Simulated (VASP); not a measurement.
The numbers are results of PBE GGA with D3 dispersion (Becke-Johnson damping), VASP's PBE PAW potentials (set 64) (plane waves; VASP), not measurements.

A VASP calculation is set up with these files.

File POSCAR:
```
WSe2 on Cu
27.4963830
  0.2385768339   0.0000000000   0.0000000000
 -0.1192884170   0.2066135753   0.0000000000
  0.0000000000   0.0000000000   1.0000000000
Cu W Se
28 4 8
Cartesian
  0.0000000000   0.0000000000   0.2742525067
  0.0170055835   0.0492557302   0.3508601607
  0.0513088856   0.0101088214   0.4269372787
  0.0000000000   0.0000000000   0.5012635060
 -0.0170414930   0.0886069797   0.2744223903
 -0.0000001193   0.1377424524   0.3518103565
  0.0341266485   0.0980667950   0.4279958854
 -0.0169043386   0.0885325543   0.5030847679
 -0.0340317663   0.1770684497   0.2744223903
  0.1024854925   0.0198700510   0.3513438586
  0.0172967473   0.1871347189   0.4279958854
 -0.0341647978   0.1769868831   0.5030847679
  0.0682299007   0.0590132220   0.2737517088
  0.0852536416   0.1079235199   0.3513438586
  0.1192885362   0.0688711229   0.4306535818
  0.0679921487   0.0585898379   0.5064922896
  0.0510732593   0.1475517213   0.2744223903
  0.0681289067   0.1967129758   0.3508601607
  0.1023884713   0.1571243713   0.4269372787
  0.0510691364   0.1477077132   0.5030847679
  0.1533549283   0.0295822096   0.2737517088
  0.1701261168   0.0788200044   0.3513438586
  0.2041678939   0.0393803826   0.4269372787
  0.1538404657   0.0295880023   0.5064922896
  0.1362804218   0.1180181437   0.2737517088
 -0.0851344902   0.1672584446   0.3508601607
 -0.0514233957   0.1280256367   0.4279958854
  0.1360326364   0.1184357351   0.5064922896
  0.0595971828   0.1036313303   0.6597320943
 -0.0002575494   0.2064105785   0.6597320943
 -0.0593396334   0.1031852418   0.6597320943
  0.0000000000   0.0000000000   0.6596921620
 -0.0000001193   0.1377424524   0.7211741388
 -0.0000001193   0.1377424524   0.5977897063
  0.0596294514   0.0346594983   0.7211498682
  0.0597139509   0.0345831240   0.5980823782
  0.1194894621   0.1376432123   0.7211498682
  0.1193810702   0.1376082208   0.5980823782
  0.1787459795   0.0343110713   0.7211498682
  0.1787698719   0.0344224372   0.5980823782
```

### KPOINTS
```
kpoints
0
G
  4 4 1
```

**INCAR**
```
SYSTEM=WSe2 on Cu
PREC=Normal; ENCUT=350; LREAL=Auto
LASPH=.TRUE.; SYMPREC=1E-4
EDIFF=1E-6; NELM=100; NELMIN=4
ALGO=Normal; LMAXMIX=6
ISMEAR=1; SIGMA=0.1
GGA=PE; IVDW=12
LWAVE=.FALSE.; LCHARG=.FALSE.; LORBIT=11
LVHAR=.TRUE.
DIPOL=0.5 0.5 0.5
LDIPOL=.TRUE.; IDIPOL=3
```

POTCAR, in this order: Cu W Se (PBE.64 set). Program: vasp_std. Read from the step before: WAVECAR.

Output of the run:

**OSZICAR**
```
       N       E                     dE             d eps       ncg     rms          rms(c)
DAV:   1    -0.184681277046E+03   -0.18468E+03   -0.53318E-03  3180   0.138E+00    0.179E-01
DAV:   2    -0.184741733750E+03   -0.60457E-01   -0.17323E-01  2572   0.881E+00    0.879E-01
DAV:   3    -0.184678534138E+03    0.63200E-01   -0.81105E-02  2400   0.770E+00    0.693E-02
DAV:   4    -0.184678649375E+03   -0.11524E-03   -0.80881E-04  2444   0.310E-01    0.238E-02
DAV:   5    -0.184678652662E+03   -0.32870E-05   -0.24058E-04  2408   0.179E-01    0.152E-02
DAV:   6    -0.184678657546E+03   -0.48835E-05   -0.83806E-05  2508   0.610E-02    0.547E-03
DAV:   7    -0.184678658373E+03   -0.82704E-06   -0.13476E-05  2144   0.202E-02    0.429E-03
DAV:   8    -0.184678658438E+03   -0.65374E-07   -0.19751E-06  1188   0.135E-02
   1 F= -.20407490E+03 E0= -.20407030E+03  d E =-.138122E-01
```

File OUTCAR:
```
------------------------ aborting loop because EDIFF is reached ----------------------------------------
 Edisp (eV)  -19.39624
  FORCE on cell =-STRESS in cart. coord.  units (eV):
  Direction    XX          YY          ZZ          XY          YZ          ZX
  --------------------------------------------------------------------------------------
  Total       4.45369     4.45369    -8.09767    -0.00005     0.00000     0.00000
  in kB       6.96332     6.96332   -12.66067    -0.00008     0.00000     0.00000
  external pressure =        0.42 kB  Pullay stress =        0.00 kB
  volume of cell :     1024.74
      direct lattice vectors                 reciprocal lattice vectors
     6.560000000  0.000000000  0.000000000     0.152439024  0.088010722  0.000000000
    -3.280000000  5.681126000  0.000000000     0.000000000  0.176021444  0.000000000
     0.000000000  0.000000000 27.496383000     0.000000000  0.000000000  0.036368420
 POSITION                                       TOTAL-FORCE (eV/Angst)
 -----------------------------------------------------------------------------------
      0.00000      0.00000      7.54095        -0.000000     -0.000000      0.055401
      0.46759      1.35435      9.64739         0.020720      0.007610      0.024996
      1.41081      0.27796     11.73923        -0.003083     -0.032399     -0.016622
      0.00000      0.00000     13.78293        -0.000000     -0.000000      0.026545
     -0.46858      2.43637      7.54562        -0.020980      0.001701      0.096152
     -0.00000      3.78742      9.67351        -0.000000     -0.000000      0.003235
      0.93836      2.69648     11.76834         0.048148     -0.004362     -0.046662
     -0.46481      2.43433     13.83301         0.007404      0.050739      0.008730
     -0.93575      4.86874      7.54562         0.011963      0.017319      0.096152
      2.81798      0.54635      9.66069        -0.045807      0.006806      0.024228
      0.47560      5.14553     11.76834        -0.020296      0.043878     -0.046662
     -0.93941      4.86650     13.83301         0.040240     -0.031782      0.008730
      1.87608      1.62265      7.52718        -0.008386      0.008670      0.112874
      2.34417      2.96751      9.66069         0.028798      0.036267      0.024228
      3.28000      1.89371     11.84142        -0.000000     -0.000000     -0.201049
      1.86954      1.61101     13.92671        -0.017921     -0.089953     -0.043270
      1.40433      4.05714      7.54562         0.009017     -0.019020      0.096152
      1.87330      5.40890      9.64739        -0.016951      0.014139      0.024996
      2.81531      4.32035     11.73923        -0.026517      0.018869     -0.016622
      1.40422      4.06143     13.83301        -0.047644     -0.018958      0.008730
      4.21671      0.81340      7.52718        -0.003316     -0.011598      0.112874
      4.67785      2.16727      9.66069         0.017009     -0.043073      0.024228
      5.61388      1.08282     11.73923         0.029599      0.013530     -0.016622
      4.23006      0.81356     13.92671         0.086862      0.029457     -0.043270
      3.74722      3.24507      7.52718         0.011702      0.002927      0.112874
     -2.34089      4.59900      9.64739        -0.003769     -0.021749      0.024996
     -1.41396      3.52024     11.76834        -0.027852     -0.039516     -0.046662
      3.74041      3.25655     13.92671        -0.068941      0.060497     -0.043270
      1.63871      2.84949     18.14025         0.022661     -0.121423      0.033117
     -0.00708      5.67554     18.14025         0.093825      0.080336      0.033117
     -1.63163      2.83722     18.14025        -0.116486      0.041086      0.033117
      0.00000      0.00000     18.13915        -0.000000     -0.000000     -0.057061
     -0.00000      3.78742     19.82968        -0.000000     -0.000000      0.000785
     -0.00000      3.78742     16.43705        -0.000000     -0.000000     -0.089842
      1.63959      0.95301     19.82901        -0.031453     -0.016251     -0.109626
      1.64192      0.95091     16.44510         0.007543      0.093053      0.003411
      3.28553      3.78469     19.82901         0.001653      0.035365     -0.109626
      3.28255      3.78373     16.44510         0.076815     -0.053059      0.003411
      4.91487      0.94343     19.82901         0.029800     -0.019114     -0.109626
      4.91552      0.94649     16.44510        -0.084358     -0.039995      0.003411
 -----------------------------------------------------------------------------------
    total drift:                                0.009408     -0.005463      0.297528
  FREE ENERGIE OF THE ION-ELECTRON SYSTEM (eV)
  ---------------------------------------------------
  free  energy   TOTEN  =      -204.0749024773 eV

  energy  without entropy=     -204.0610902757  energy(sigma->0) =     -204.07029841

 total charge

# of ion       s       p       d       tot
------------------------------------------
    1        0.468   0.336   9.176   9.980
    2        0.461   0.417   9.179  10.057
    3        0.465   0.418   9.182  10.065
    4        0.484   0.347   9.197  10.028
    5        0.472   0.331   9.178   9.981
    6        0.459   0.417   9.176  10.052
    7        0.460   0.421   9.177  10.058
    8        0.474   0.352   9.189  10.016
    9        0.472   0.331   9.178   9.981
   10        0.460   0.412   9.180  10.051
   11        0.460   0.421   9.177  10.058
   12        0.474   0.352   9.189  10.016
   13        0.472   0.328   9.179   9.979
   14        0.460   0.412   9.180  10.051
   15        0.455   0.415   9.179  10.049
   16        0.462   0.372   9.175  10.010
   17        0.472   0.331   9.178   9.981
   18        0.461   0.417   9.179  10.057
   19        0.465   0.418   9.182  10.065
   20        0.474   0.352   9.189  10.016
   21        0.472   0.328   9.179   9.979
   22        0.460   0.412   9.180  10.051
   23        0.465   0.418   9.182  10.065
   24        0.462   0.372   9.175  10.010
   25        0.472   0.328   9.179   9.979
   26        0.461   0.417   9.179  10.057
   27        0.460   0.421   9.177  10.058
   28        0.462   0.372   9.175  10.010
   29        0.531   0.611   4.207   5.348
   30        0.531   0.611   4.207   5.348
   31        0.531   0.611   4.207   5.348
   32        0.529   0.607   4.202   5.337
   33        1.475   2.348   0.069   3.892
   34        1.480   2.323   0.082   3.885
   35        1.475   2.344   0.068   3.888
   36        1.476   2.330   0.085   3.890
   37        1.475   2.344   0.068   3.888
   38        1.476   2.330   0.085   3.890
   39        1.475   2.344   0.068   3.888
   40        1.476   2.330   0.085   3.890
--------------------------------------------------
tot         26.969  31.805 274.476 333.251
```
(Selected blocks of OUTCAR.)

This is a static run at fixed atoms. Its self-consistency converged, but the geometry is not fully relaxed: force components of up to 0.20 eV/Å remain.

The cell is a stack of two materials on one in-plane lattice, which leaves the copper slab strained.
